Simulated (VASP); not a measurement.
All values below come from PBEsol GGA, VASP's PBE PAW potentials (set 64) (plane waves; VASP).

Input for VASP

**KPOINTS**
```
Automatic mesh
0
Gamma
11 11 6
0 0 0
```

### INCAR
```
SYSTEM=HfS2
PREC=Accurate; ENCUT=500; LREAL=F
LASPH=T
EDIFF=1E-6; NELM=100; ALGO=Normal
LMAXMIX=6
ISMEAR=1; SIGMA=0.1
GGA=PS
IBRION=2; NSW=40; ISIF=3
EDIFFG=-0.02; PSTRESS=450
LWAVE=F; LCHARG=F
```

### POSCAR
```
HfS2
1
    1.5676230050    -2.7151991091    -0.0000000000
    1.5676230050     2.7151991091    -0.0000000000
   -0.0000000000    -0.0000000000     5.0159167074
Hf S
1 2
Direct
  0.0000000000   0.0000000000   0.0000000000
  0.3333330000   0.6666670000   0.3111502990
  0.6666670000   0.3333330000   0.6888497010
```

POTCAR, in this order: Hf_pv S (PBE.64 set). Program: vasp_std.

Spin-orbit coupling is left out, though it shifts the bands of the heavy elements here.

**Question.** Estimate the energy per atom (σ→0, without the pressure-volume term) and band gap (on the k-mesh).

**Answer.** 
```
Property                                                    Result
------------------------  ----------------------------------------
energy per atom (σ→0)                               -7.314 eV/atom
band gap (on the k-mesh)  none (metal, semimetal or under 0.01 eV)
```

**OSZICAR**
```
...
DAV:   7    -0.219823720357E+02    0.54205E-01   -0.12477E+00  3402   0.715E+00    0.229E+00
DAV:   8    -0.219414241318E+02    0.40948E-01   -0.29421E-01  3031   0.370E+00    0.190E+00
DAV:   9    -0.219417461616E+02   -0.32203E-03   -0.13089E-02  3465   0.757E-01    0.870E-01
DAV:  10    -0.219417198381E+02    0.26323E-04   -0.37070E-04  3144   0.140E-01    0.545E-01
DAV:  11    -0.219415998117E+02    0.12003E-03   -0.21007E-04  3577   0.943E-02    0.152E-01
DAV:  12    -0.219415830439E+02    0.16768E-04   -0.58011E-05  3241   0.487E-02    0.825E-02
DAV:  13    -0.219415823686E+02    0.67532E-06   -0.61734E-06  3311   0.162E-02
   1 F= -.99486453E+01 E0= -.99485685E+01  d E =-.994865E+01
```

F and E0 in the last line are enthalpies: they include the pressure-volume term from PSTRESS, which the DAV lines and the energy per atom leave out.

The compound is HfS2 in the 1T layered structure, relaxed under an external pressure of 45 GPa. The 1T structure was kept throughout, so this doesn't show that it is the stable phase at that pressure.
